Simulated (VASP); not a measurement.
VASP runs on Ta (bcc) share one base input (PBE GGA, plane waves, VASP's PBE PAW potentials (set 64)) and change the settings named in each case.

KPOINTS:
```
Automatic mesh
0
Gamma
14 14 14
0 0 0
```

### INCAR
```
ALGO = Normal
EDIFF = 1E-6
ENCUT = 400
GGA = PE
ISIF = 2
ISMEAR = 1
LASPH = .TRUE.
LCHARG = .FALSE.
LMAXMIX = 6
LREAL = .FALSE.
LWAVE = .FALSE.
NELM = 100
PREC = Accurate
SIGMA = 0.1
SYSTEM = Ta
```

### POSCAR
```
Ta
1
   -1.6793220000     1.6312140000     1.6036230000
    1.6793220000    -1.6312140000     1.6036230000
    1.6793220000     1.6312140000    -1.6036230000
Ta
1
Direct
  0.0000000000   0.0000000000   0.0000000000
```

POTCAR, in this order: Ta_pv (PBE.64 set). Program: vasp_std.

```tsv
change	electronic steps
base run	11
ALGO = Fast	13
ALGO = VeryFast	19
ALGO = All	15
ALGO = Damped	20
ALGO = Conjugate	15
```
 Unless said otherwise, spin-orbit coupling is left out, though it shifts the bands of the heavy elements here.

Left out are runs that ran out of time, are held back, or changed the cell or the kind of run, fixed moments of cells without a moment, rows past the twelfth, gaps on odd meshes, pressures of charged cells and columns that move by less than the noise.

The compound is Ta in the bcc structure. The cell was not relaxed at this level, it is distorted from the ideal structure.
